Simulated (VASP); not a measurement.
TlCl (CsCl type):

```xyz
2
Lattice="3.8400 0.0000 0.0000 0.0000 3.8400 0.0000 0.0000 0.0000 3.8400" Properties=species:S:1:pos:R:3 pbc="T T T"
Tl     0.0000     0.0000     0.0000
Cl     1.9200     1.9200     1.9200
```

The lowest empty band near R, direction [100], from PBE with spin-orbit coupling in VASP (PAW); its two spin partners are averaged. The gap over the points computed is 1.74 eV, and the next band on that side lies 1.18 eV away at the edge.

Run with 400 eV cut-off, 8×8×8 Γ-centred mesh, Gaussian smearing of 0.050 eV, potentials Tl_d Cl.

```json
[
 {"distance from the edge in k (1/Å)": "0.018", "distance in energy (meV)": "3.7"},
 {"distance from the edge in k (1/Å)": "0.025", "distance in energy (meV)": "7.2"},
 {"distance from the edge in k (1/Å)": "0.035", "distance in energy (meV)": "14.1"},
 {"distance from the edge in k (1/Å)": "0.050", "distance in energy (meV)": "28.7"},
 {"distance from the edge in k (1/Å)": "0.070", "distance in energy (meV)": "55.9"}
]
```

### Question
Fit a parabola, E = ħ²k²/2m* (ħ²/2m0 = 3.810 eV Å²), and predict the row at 0.095 1/Å. On which side of the parabola should the run fall?

### Answer
The electron mass is m* = 0.333 m0, and so 103.1 meV. E/k² falls slightly from the row at 0.050 to that at 0.070 1/Å, so the band should fall below the parabola. The run gave 101.7 meV, -1.4 meV from the fit.

Left out are points under 3 meV from the edge, since the levels carry 0.1 meV, and points farther than half the way to the next band.

The compound is TlCl in the CsCl type structure. The cell was not relaxed at this level.
